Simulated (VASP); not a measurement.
# B2Pd (P6/mmm) in VASP: relaxation of cell and atoms with slater exchange, pbesol correlation

Aim: the relaxation of cell and atoms of B2Pd with slater exchange, pbesol correlation.

All numbers are computed with VASP 6.6.1; they aren't measurements. Logs are shortened: lines on timing, memory, paths and dates and some standing lists are left out, and cuts for length are marked.

## 1. The cell of the first run

Symmetry: P6/mmm, No. 191, hexagonal system. Conventional cell: a = 3.150 Å, b = 3.150 Å, c = 3.465 Å, α = 90.00°, β = 90.00°, γ = 120.00°. Within 3.3 Å of Pd (site symmetry 6/mmm) lie 12 B at 2.51 Å and 6 Pd at 3.15 Å. Within 2.4 Å of B (site symmetry -6m2) lie 3 B at 1.82 Å.

## 2. Relaxation of cell and atoms, slater exchange, pbesol correlation

Input file INCAR:

```
SYSTEM = B2Pd
ALGO = Normal
EDIFF = 1E-7
EDIFFG = -0.01
ENCUT = 500
GGA = LIBXC
GGA_COMPAT = .FALSE.
IBRION = 2
ISIF = 3
ISMEAR = 0
LASPH = .TRUE.
LCHARG = .FALSE.
LIBXC1 = LDA_X
LIBXC2 = GGA_C_PBE_SOL
LREAL = .FALSE.
LWAVE = .FALSE.
NELM = 120
NELMIN = 4
NSW = 80
PREC = Accurate
SIGMA = 0.1
```

Input file KPOINTS:

```
k-points
0
G
  9 9 7
  0 0 0
```

Input file POSCAR:

```
B2Pd
1.0
    3.1500000000      0.0000000000      0.0000000000
   -1.5750000000      2.7279800219      0.0000000000
    0.0000000000      0.0000000000      3.4650000000
Pd B
1 2
Direct
    0.0000000000      0.0000000000      0.0000000000
    0.3333333333      0.6666666667      0.5000000000
    0.6666666667      0.3333333333      0.5000000000
```

Potentials or basis: VASP PAW PBE potentials, release 64 (Pd, B).

Started as:

```bash
cat potpaw_PBE.64/Pd/POTCAR potpaw_PBE.64/B/POTCAR > POTCAR
mpirun -np 1 vasp_std > vasp.out
```

OUTCAR:

```text
SYSTEM = B2Pd
   EDIFF = 1E-7
   EDIFFG = -0.01
   ENCUT = 500
   GGA = LIBXC
   IBRION = 2
   ISIF = 3
   ISMEAR = 0
   LASPH = .TRUE.
   LREAL = .FALSE.
   NELM = 120
   NELMIN = 4
   NSW = 80
   PREC = Accurate

 ion  position               nearest neighbor table
   1  0.000  0.000  0.000-   2 2.51   3 2.51   2 2.51   3 2.51   2 2.51   2 2.51   3 2.51   3 2.51
                             3 2.51   3 2.51   2 2.51   2 2.51
   2  0.333  0.667  0.500-   3 1.82   3 1.82   3 1.82   1 2.51   1 2.51   1 2.51   1 2.51   1 2.51
                             1 2.51
   3  0.667  0.333  0.500-   2 1.82   2 1.82   2 1.82   1 2.51   1 2.51   1 2.51   1 2.51   1 2.51
                             1 2.51

  LATTYP: Found a hexagonal cell.
 ALAT       =     3.1500000000
 C/A-ratio  =     1.1000000000

  Lattice vectors:

 A1 = (   3.1500000000,   0.0000000000,   0.0000000000)
 A2 = (  -1.5750000000,   2.7279800219,   0.0000000000)
 A3 = (   0.0000000000,   0.0000000000,   3.4650000000)

Analysis of symmetry for initial positions (statically):
=====================================================================
 Subroutine PRICEL returns:
 Original cell was already a primitive cell.

 Routine SETGRP: Setting up the symmetry group for a
 hexagonal supercell.

 Subroutine GETGRP returns: Found 24 space group operations
 (whereof 24 operations were pure point group operations)
 out of a pool of 24 trial point group operations.

The static configuration has the point symmetry D_6h.

Analysis of symmetry for dynamics (positions and initial velocities):
=====================================================================
 Subroutine PRICEL returns:
 Original cell was already a primitive cell.

 Routine SETGRP: Setting up the symmetry group for a
 hexagonal supercell.

 Subroutine GETGRP returns: Found 24 space group operations
 (whereof 24 operations were pure point group operations)
 out of a pool of 24 trial point group operations.

The dynamic configuration has the point symmetry D_6h.

 Subroutine INISYM returns: Found 24 space group operations
 (whereof 24 operations are pure point group operations),
 and found     1 'primitive' translations

----------------------------------------------------------------------------------------

                                     Primitive cell

  volume of cell :      29.7752

  direct lattice vectors                    reciprocal lattice vectors
     3.150000000  0.000000000  0.000000000     0.317460317  0.183285800  0.000000000
    -1.575000000  2.727980022  0.000000000     0.000000000  0.366571599  0.000000000
     0.000000000  0.000000000  3.465000000     0.000000000  0.000000000  0.288600289

  length of vectors
     3.150000000  3.150000000  3.465000000     0.366571599  0.366571599  0.288600289

  position of ions in fractional coordinates (direct lattice)
     0.000000000  0.000000000  0.000000000
     0.333333333  0.666666667  0.500000000
     0.666666667  0.333333333  0.500000000

  ion indices of the primitive-cell ions
   primitive index   ion index
                 1           1
                 2           2
                 3           3

----------------------------------------------------------------------------------------

 KPOINTS: k-points

Automatic generation of k-mesh.
 Grid dimensions read from file:
 generate k-points for:    9    9    7

 Generating k-lattice:

  Cartesian coordinates                     Fractional coordinates (reciprocal lattice)
     0.035273369  0.020365089  0.000000000     0.111111111 -0.000000000  0.000000000
     0.000000000  0.040730178  0.000000000     0.000000000  0.111111111  0.000000000
     0.000000000  0.000000000  0.041228613     0.000000000  0.000000000  0.142857143

  Length of vectors
     0.040730178  0.040730178  0.041228613

  Shift w.r.t. Gamma in fractional coordinates (k-lattice)
     0.000000000  0.000000000  0.000000000

 Subroutine IBZKPT returns following result:
 ===========================================

 Found     48 irreducible k-points:

 Following reciprocal coordinates:
            Coordinates               Weight
  0.000000  0.000000  0.000000      1.000000
  0.111111  0.000000  0.000000      6.000000
  0.222222  0.000000  0.000000      6.000000
  0.333333  0.000000  0.000000      6.000000
  0.444444  0.000000  0.000000      6.000000
  0.111111  0.111111  0.000000      6.000000
[... 16 lines left out ...]
  0.333333  0.222222  0.142857     24.000000
  0.333333  0.333333  0.142857      4.000000
 [... further k-points ...]
   k-points           NKPTS =     48   k-points in BZ     NKDIM =     48   number of bands    NBANDS=     12
   number of dos      NEDOS =    301   number of ions     NIONS =      3
   total plane-waves  NPLWV =  16128
   dimension x,y,z NGX =    24 NGY =   24 NGZ =   28
   dimension x,y,z NGXF=    48 NGYF=   48 NGZF=   56
   ions per type =               1   2
   NGX,Y,Z   is equivalent  to a cutoff of  12.67, 12.67, 13.43 a.u.
   NGXF,Y,Z  is equivalent  to a cutoff of  25.33, 25.33, 26.87 a.u.
 SYSTEM =  B2Pd
   PREC   = accura    normal or accurate (medium, high low for compatibility)
   ISTART =      0    job   : 0-new  1-cont  2-samecut
   ICHARG =      2    charge: 1-file 2-atom 10-const
   ISPIN  =      1    spin polarized calculation?
   LNONCOLLINEAR =      F non collinear calculations
   LSORBIT =      F    spin-orbit coupling
   LASPH  =      T    aspherical Exc in radial PAW
   ENCUT  =  500.0 eV  36.75 Ry    6.06 a.u.   5.74  5.74  6.32*2*pi/ulx,y,z
   NELM   =    120;   NELMIN=  4; NELMDL= -5     # of ELM steps
   EDIFF  = 0.1E-06   stopping-criterion for ELM
   LREAL  =      F    real-space projection
   EDIFFG = -.1E-01   stopping-criterion for IOM
   NSW    =     80    number of steps for IOM
   IBRION =      2    ionic relax: 0-MD 1-quasi-New 2-CG
   NFREE  =      1    steps in history (QN), initial steepest desc. (CG)
   ISIF   =      3    stress and relaxation
   ISYM   =      2    0-nonsym 1-usesym 2-fastsym
   POTIM  = 0.5000    time-step for ionic-motion
   TEBEG  =    0.0;   TEEND  =   0.0 temperature during run
   PSTRESS=    0.0 pullay stress
   NELECT =      16.0000    total number of electrons
   NUPDOWN=      -1.0000    fix difference up-down
   EMIN   =  10.00;   EMAX   =-10.00  energy-range for DOS
   EFERMI =   0.00;   METHOD = LEGACY
   ISMEAR =     0;   SIGMA  =   0.10  broadening in eV -4-tet -1-fermi 0-gaus
   EFERMI_NEDOS =   21; number of points for ismear=-14 and -15
   IALGO  =     38    algorithm
   IMIX   =      4    mixing-type and parameters
     AMIX     =   0.40;   BMIX     =  1.00
     AMIX_MAG =   1.60;   BMIX_MAG =  1.00
  volume/ion in A,a.u.               =       9.93        66.98
  Fermi-wavevector in a.u.,A,eV,Ry     =   1.330954  2.515139 24.101898  1.771440
  Thomas-Fermi vector in A             =   2.460002
   LORBIT       =      0    0 simple, 1 ext, 2 COOP (PROOUT), +10 PAW based schemes
   GGA     = LIBXC    functional components
   LHFCALC =     F    Hartree Fock is set to
   AEXX    =    0.0000 exact exchange contribution
   IVDW    =     0    specifies the selected vdW correction
   LEPSILON=     F    determine dielectric tensor
   LRPA    =     F    only Hartree local field effects (RPA)
 conjugate gradient relaxation of ions
 non-spin polarized calculation
 Gauss-broadening in eV      SIGMA  =   0.10
  energy-cutoff  :      500.00
  volume of cell :       29.78
 maximum number of plane-waves:       774
 NGX is ok and might be reduce to    24
   NGX = 11   NGY = 11   NGZ = 13

--------------------------------------- Ionic step        1  -------------------------------------------

 number of electron      15.9999997 magnetization

 Free energy of the ion-electron system (eV)
  ---------------------------------------------------
  ext. energy  EPLUGINS =         0.00000000
  ---------------------------------------------------
  free energy    TOTEN  =       -22.87998607 eV

  energy without entropy =      -22.87212646  energy(sigma->0) =      -22.87605627

 E-fermi :   8.2806     XC(G=0): -12.8633

 val. band max:        8.2312620781   @ k =   0.3333   0.0000   0.2857
 cond. band min:       8.2982079743   @ k =   0.3333   0.0000   0.2857
 fundamental gap:      0.0669458962
 Fermi energy:         8.2805816323

 k-point     1 :       0.0000    0.0000    0.0000
  band No.  band energies     occupation
      1      -4.6662      2.00000
      2       3.5034      2.00000
      3       4.0286      2.00000
      4       4.0286      2.00000
      5       5.4414      2.00000
      6       5.5495      2.00000
      7       5.5495      2.00000
      8       9.4718      0.00000
      9       9.4718      0.00000
     10      13.3823      0.00000
     11      13.5440      0.00000
     12      13.5440      0.00000

 k-point     2 :       0.1111    0.0000    0.0000
  band No.  band energies     occupation
      1      -4.4510      2.00000
      2       3.6056      2.00000
      3       3.7403      2.00000
      4       4.1519      2.00000
      5       4.4869      2.00000
      6       5.5121      2.00000
      7       6.7532      2.00000
      8       8.6324      0.00000
      9       8.8365      0.00000
     10      13.0480      0.00000
     11      14.2882      0.00000
     12      14.5773      0.00000
[... 611 lines left out ...]
 POSITION                                       TOTAL-FORCE (eV/Angst)
 -----------------------------------------------------------------------------------
      0.00000      0.00000      3.26740        -0.000000      0.000000      0.000000
     -0.00000      1.74631      1.63370        -0.000000      0.000000      0.000000
      1.51235      0.87315      1.63370         0.000000     -0.000000     -0.000000
 -----------------------------------------------------------------------------------
    total drift:                               -0.000000      0.000000      0.000000

  FREE ENERGIE OF THE ION-ELECTRON SYSTEM (eV)
  ---------------------------------------------------
  free  energy   TOTEN  =       -23.2950327330 eV

  energy  without entropy=      -23.2909761194  energy(sigma->0) =      -23.29300443

--------------------------------------- Ionic step        9  -------------------------------------------

 number of electron      16.0000001 magnetization

 Free energy of the ion-electron system (eV)
  ---------------------------------------------------
  ext. energy  EPLUGINS =         0.00000000
  ---------------------------------------------------
  free energy    TOTEN  =       -23.29584411 eV

  energy without entropy =      -23.29170356  energy(sigma->0) =      -23.29377384

 E-fermi :  10.5399     XC(G=0): -13.6063

 val. band max:       10.4667274888   @ k =   0.3333   0.0000   0.2857
 cond. band min:      10.6236749049   @ k =   0.3333   0.0000   0.2857
 fundamental gap:      0.1569474161
 Fermi energy:        10.5399278816

 k-point     1 :       0.0000    0.0000    0.0000
  band No.  band energies     occupation
      1      -3.8697      2.00000
      2       4.5566      2.00000
      3       5.1882      2.00000
      4       5.1882      2.00000
      5       7.1309      2.00000
      6       7.1522      2.00000
      7       7.1522      2.00000
      8      11.7883      0.00000
      9      11.7883      0.00000
     10      15.7168      0.00000
     11      15.7168      0.00000
     12      16.8227      0.00000

 k-point     2 :       0.1111    0.0000    0.0000
  band No.  band energies     occupation
      1      -3.6331      2.00000
      2       4.6710      2.00000
      3       4.8718      2.00000
      4       5.3416      2.00000
      5       5.9344      2.00000
      6       7.1052      2.00000
      7       8.6247      2.00000
      8      10.8301      0.00004
      9      11.0024      0.00000
     10      15.9446      0.00000
     11      16.9436      0.00000
     12      17.2157      0.00000
[... 352 lines left out ...]
 POSITION                                       TOTAL-FORCE (eV/Angst)
 -----------------------------------------------------------------------------------
      0.00000      0.00000     -0.00000        -0.000000     -0.000000      0.000000
     -0.00000      1.74217      1.63201        -0.000000      0.000000     -0.000000
      1.50876      0.87109      1.63201         0.000000     -0.000000      0.000000
 -----------------------------------------------------------------------------------
    total drift:                               -0.000000      0.000000     -0.000000

  FREE ENERGIE OF THE ION-ELECTRON SYSTEM (eV)
  ---------------------------------------------------
  free  energy   TOTEN  =       -23.2958441107 eV

  energy  without entropy=      -23.2917035645  energy(sigma->0) =      -23.29377384

 reached required accuracy - stopping structural energy minimisation
```

It took 37 s on 1 thread of Intel Xeon 6975P-C (Granite Rapids), shared host; peak memory 0.16 GiB.

Results:

```
Free energy                           : -23.2958 eV
Relaxed volume                        : 8.58 Å³/atom
Relaxed cell                          : a = 3.018 Å, b = 3.018 Å, c = 3.264 Å, α = 90.00°, β = 90.00°, γ = 120.00°
Space group after relaxing (to 0.1 Å) : P6/mmm (No. 191)
Energy gained by relaxing             : 138.6 meV/atom
Ionic steps                           : 9
Pressure after relaxing               : 0.0 GPa
Band gap on the k mesh                : zero (bands 8 and 9 overlap by 1.85 eV)
```

Step by step:
| step | energy change (eV) | largest force (eV/Å) | pressure (GPa) | volume (Å³) |
| --- | --- | --- | --- | --- |
| 1 | 0.0000 | 0.0000 | -29.14 | 29.78 |
| 2 | 0.0235 | 0.0000 | 47.76 | 22.65 |
| 3 | -0.4083 | 0.0000 | -1.18 | 25.93 |
| 4 | -0.4086 | 0.0000 | -0.36 | 25.85 |
| 5 | -0.4084 | 0.0000 | 0.45 | 25.78 |
| 6 | -0.4135 | 0.0000 | 0.79 | 25.70 |
| 7 | -0.4154 | 0.0000 | 1.22 | 25.63 |
| 8 | -0.4150 | 0.0000 | -1.68 | 25.89 |
| 9 | -0.4159 | 0.0000 | -0.03 | 25.74 |

Final structure:
```xyz
3
Lattice="3.0175 0.0000 0.0000 -1.5088 2.6133 0.0000 0.0000 0.0000 3.2640" Properties=species:S:1:pos:R:3 pbc="T T T"
Pd    0.0000    0.0000    0.0000
B     0.0000    1.7422    1.6320
B     1.5088    0.8711    1.6320
```

Levels at points of the mesh, in eV from the Fermi level:
```
           k point  band 5  band 6  band 7  band 8  band 9  band 10  band 11  band 12
(0.00, 0.00, 0.00)   -3.41   -3.39   -3.39    1.25    1.25     5.18     5.18     6.28
```

Caveat: the PAW data sets were made with another functional, which shifts forces and pressure a little.

The gap in the log of VASP goes by the Fermi energy; the results here count the filled bands.